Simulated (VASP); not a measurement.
Output of a VASP run:

**OSZICAR**
```
       N       E                     dE             d eps       ncg     rms          rms(c)
DAV:   1     0.169535035666E+03    0.16954E+03   -0.12103E+04   896   0.137E+03
DAV:   2    -0.138986855354E+02   -0.18343E+03   -0.18081E+03  1160   0.320E+02
DAV:   3    -0.227087513880E+02   -0.88101E+01   -0.86265E+01  1544   0.644E+01
DAV:   4    -0.228734460615E+02   -0.16469E+00   -0.16467E+00  1248   0.842E+00
DAV:   5    -0.228779890312E+02   -0.45430E-02   -0.45429E-02  1432   0.102E+00    0.191E+01
DAV:   6    -0.211513491767E+02    0.17266E+01   -0.75708E+00  1088   0.157E+01    0.951E+00
DAV:   7    -0.210825057043E+02    0.68843E-01   -0.70456E-01  1312   0.499E+00    0.402E+00
DAV:   8    -0.210914222761E+02   -0.89166E-02   -0.88271E-02  1248   0.198E+00    0.110E+00
DAV:   9    -0.210911016036E+02    0.32067E-03   -0.13007E-02  1176   0.841E-01    0.413E-01
DAV:  10    -0.210913166032E+02   -0.21500E-03   -0.12010E-03  1432   0.281E-01    0.143E-01
DAV:  11    -0.210912985997E+02    0.18003E-04   -0.33327E-05  1200   0.463E-02    0.491E-02
DAV:  12    -0.210913218322E+02   -0.23233E-04   -0.36461E-05  1168   0.554E-02    0.208E-02
DAV:  13    -0.210913212090E+02    0.62320E-06   -0.13036E-06   960   0.868E-03
   1 F= -.17454792E+02 E0= -.17454760E+02  d E =-.174548E+02
```

### OUTCAR
```
------------------------ aborting loop because EDIFF is reached ----------------------------------------
  FORCE on cell =-STRESS in cart. coord.  units (eV):
  Direction    XX          YY          ZZ          XY          YZ          ZX
  --------------------------------------------------------------------------------------
  Total        3.6894663      3.6894665      3.5937698     -0.0000000     -0.0000000      0.0000000
  in kB      101.4556911    101.4556960     98.8241574     -0.0000000     -0.0000000      0.0000000
  external PRESSURE =       0.5785149 kB  Pullay stress =     100.0000000 kB
  volume of cell :       58.26
      direct lattice vectors                 reciprocal lattice vectors
     1.767534775 -3.061460109  0.000000000     0.282879866 -0.163320763  0.000000000
     1.767534775  3.061460109  0.000000000     0.282879866  0.163320763  0.000000000
     0.000000000  0.000000000  5.383579689     0.000000000  0.000000000  0.185750014
 POSITION                                       TOTAL-FORCE (eV/Angst)
 -----------------------------------------------------------------------------------
      0.00000      0.00000      0.00000        -0.000000      0.000000      0.000000
      1.76753      1.02049      1.48034         0.000000      0.000000      0.000721
      1.76753     -1.02049      3.90324        -0.000000     -0.000000     -0.000721
 -----------------------------------------------------------------------------------
    total drift:                               -0.000000      0.000000      0.000000
  FREE ENERGIE OF THE ION-ELECTRON SYSTEM (eV)
  ---------------------------------------------------
  free  energy   TOTEN  =       -21.0913212090 eV

  energy  without entropy=      -21.0912573282  energy(sigma->0) =      -21.09128927
  enthalpy is  TOTEN    =       -17.4547915729 eV   P V=        3.6365296361

 reached required accuracy - stopping structural energy minimisation
```
(Selected blocks of OUTCAR.)

File POSCAR:
```
ZrS2
1
    1.7675347755    -3.0614601089     0.0000000000
    1.7675347755     3.0614601089    -0.0000000000
   -0.0000000000    -0.0000000000     5.3835796887
Zr S
1 2
Direct
  1.0000000000   0.0000000000   0.0000000000
  0.3333330000   0.6666670000   0.2749722683
  0.6666670000   0.3333330000   0.7250277317
```

Problem. Write an INCAR and KPOINTS that could have produced this output.

Solution. Several could match; the one computed here: the input of the run itself, PBE GGA, plane waves, VASP's PBE PAW potentials (set 64).

INCAR:
```
IBRION = 2   ! conjugate gradients
ISMEAR = 0   ! Gaussian
PSTRESS = 100   ! kbar
NSW = 40   ! most ionic steps
NELM = 100   ! most electronic steps
LCHARG = .False.
EDIFF = 1E-6   ! SCF stop (eV)
PREC = Accurate
LMAXMIX = 4   ! l cut-off of mixed one-centre charges
ENCUT = 500
ISIF = 3   ! ions, shape and volume
GGA = PE   ! PBE
LREAL = .False.
EDIFFG = -0.02
SYSTEM = ZrS2
ALGO = Normal   ! blocked Davidson
SIGMA = 0.05   ! width (eV)
LWAVE = .False.
LASPH = .True.
```

### KPOINTS
```
K-points
0
Gamma
 7 7 4
```

POTCAR, in this order: Zr_sv S (PBE.64 set). Program: vasp_std.

Without a dispersion term in the relaxation, distances and binding between the weakly bound layers, chains or molecules are unreliable, and so is what depends on them.

The compound is ZrS2 in the 1T layered structure. It was relaxed first under an external pressure of 10 GPa.
